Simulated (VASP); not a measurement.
Input set up for LDA (Ceperley-Alder, Perdew-Zunger) with D3 dispersion (Becke-Johnson damping), VASP's LDA PAW potentials (set 64) (plane waves; VASP).

Input for VASP

**POSCAR**
```
HfSiO4
1
   -3.3225740000     3.3225740000     3.0239960000
    3.3225740000    -3.3225740000     3.0239960000
    3.3225740000     3.3225740000    -3.0239960000
Hf Si O
2 2 8
Direct
  0.0000000000   0.0000000000   0.0000000000
  0.7500000000   0.2500000000   0.5000000000
  0.2500000000   0.7500000000   0.5000000000
  0.5000000000   0.5000000000   0.0000000000
  0.1340900000   0.3192000000   0.8148900000
  0.0692000000   0.7543100000   0.6851100000
  0.5043100000   0.3192000000   0.1851100000
  0.0692000000   0.3840900000   0.3148900000
  0.6159100000   0.9308000000   0.6851100000
  0.6808000000   0.8659100000   0.1851100000
  0.2456900000   0.9308000000   0.3148900000
  0.6808000000   0.4956900000   0.8148900000
```

### KPOINTS
```
Regular mesh
0
G
  6 6 6
```

**INCAR**
```
SYSTEM=HfSiO4
PREC=Accurate; ENCUT=400; LREAL=.FALSE.
LASPH=.TRUE.
EDIFF=1E-6; NELM=100; ALGO=Normal
LMAXMIX=6
ISMEAR=0; SIGMA=0.05
IVDW=12
IBRION=2; NSW=50; ISIF=3
EDIFFG=-0.01
LWAVE=.FALSE.; LCHARG=.FALSE.
```

POTCAR, in this order: Hf_pv Si O (LDA.64 set). Program: vasp_std.

The run wrote:

stdout:
```
 POSCAR found type information on POSCAR HfSiO
 POSCAR found :  3 types and      12 ions
 Reading from existing POTCAR
 Reading from existing POTCAR

 -----------------------------------------------------------------------------
|                                                                             |
|     EEEEEEE  RRRRRR   RRRRRR   OOOOOOO  RRRRRR      ###     ###     ###     |
|     E        R     R  R     R  O     O  R     R     ###     ###     ###     |
|     E        R     R  R     R  O     O  R     R     ###     ###     ###     |
|     EEEEE    RRRRRR   RRRRRR   O     O  RRRRRR       #       #       #      |
|     E        R   R    R   R    O     O  R   R                               |
|     E        R    R   R    R   O     O  R    R      ###     ###     ###     |
|     EEEEEEE  R     R  R     R  OOOOOOO  R     R     ###     ###     ###     |
|                                                                             |
|     Unsupported xc functional, please specify VDW_S6, VDW_S8, VDW_A1        |
|     and VDW_A2 in the INCAR file.                                           |
|                                                                             |
|       ---->  I REFUSE TO CONTINUE WITH THIS SICK JOB ... BYE!!! <----       |
|                                                                             |
 -----------------------------------------------------------------------------
```

VASP stops with an error: Unsupported xc functional, please specify VDW_S6, VDW_S8, VDW_A1 and VDW_A2 in the INCAR file. ----> I REFUSE TO CONTINUE WITH THIS SICK JOB ... BYE!!! <----

The run stopped before the first SCF step, so it gives no energy, stress or relaxed cell.

The structure comes from a computed database's HfSiO4 entry; how it stands against other phases isn't given here. The cell was not relaxed at this level. The run is one of a series of settings (EDIFFG = -0.01, IBRION = 2, ISIF = 3, IVDW = 12, NSW = 50 against the base run), some of them coarse on purpose.
